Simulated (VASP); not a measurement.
```
As
1.0
    3.58870    -1.91718     0.00000
    3.58870     1.91718     0.00000
    2.65228     0.00000     3.17861
As
2
Direct
  0.22700   0.22700   0.22700
  0.77767   0.77767   0.77300
```

The base run (VASP): PBE GGA, plane waves, VASP's PBE PAW potentials (set 64). Numerical set-up: 400 eV cut-off, 10×10×10 Γ-centred mesh, first-order Methfessel-Paxton smearing of 0.10 eV, potentials As.

The base run took about 40 core-seconds. Times come from single runs on busy shared machines, so they are rough: good to a factor of about 2.

Pressures at a finite cut-off, here 400 eV, hold a Pulay part, which wasn't tested here.

| setting | cost over the base run | electronic steps | pressure (GPa) |
|---|---|---|---|
| GGA = 91 | within a factor of 2 | 10 | 2.58 |
| GGA = AM | within a factor of 2 | 11 | -0.92 |
| IVDW = 11 | within a factor of 2 | 11 | 1.01 |
| GGA = RP | within a factor of 2 | 11 | 4.03 |
| base run | reference | 11 | 2.38 |
| GGA removed, LMIXTAU = .TRUE., METAGGA = TPSS | about 4 times | 17 | 1.46 |
| GGA removed, LMIXTAU = .TRUE., METAGGA = SCAN | about 7 times | 29 | -0.67 |

Left out are runs that failed, have no time on record or changed the cell.

The compound is As in the a7 structure. The cell was not relaxed at this level, it is distorted from the ideal structure.
